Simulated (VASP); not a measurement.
A convergence study with VASP on HfN (rock salt): one setting is varied, all else stays as given below, so the limit is that of these other settings.

```
CELL_PARAMETERS angstrom
      0.00000     2.26000     2.26000
      2.26000     0.00000     2.26000
      2.26000     2.26000     0.00000
ATOMIC_POSITIONS crystal
  Hf 0.00000 0.00000 0.00000
  N  0.50000 0.50000 0.50000
```

All values below come from LDA (Ceperley-Alder, Perdew-Zunger), VASP's LDA PAW potentials (set 64) (plane waves; VASP 6.6.1). The tightest run used: 700 eV cut-off, 20×20×20 Monkhorst-Pack mesh, first-order Methfessel-Paxton smearing of 0.10 eV, potentials Hf_pv N.

```tsv
setting	E (eV/atom)	pressure (GPa)	irreducible k-points
2×2×2 mesh	-11.8067	-8.98	2
3×3×3 mesh	-11.8094	-8.91	4
4×4×4 mesh	-11.8894	-10.40	10
5×5×5 mesh	-11.9269	-11.21	10
6×6×6 mesh	-11.9235	-11.14	28
7×7×7 mesh	-11.9113	-10.86	20
```

These are the cheaper rows. Estimate the results at 20×20×20 mesh, and how far the last row shown lies from them.

| quantity | tightest run | last row shown is off by |
|---|---|---|
| E (eV/atom) | -11.9211 | 0.0098 |
| pressure (GPa) | -11.09 | 0.24 |

The compound is HfN in the rock salt structure. The cell was not relaxed at this level. The electron count is odd and the run is not spin-polarised, which forces a metal.
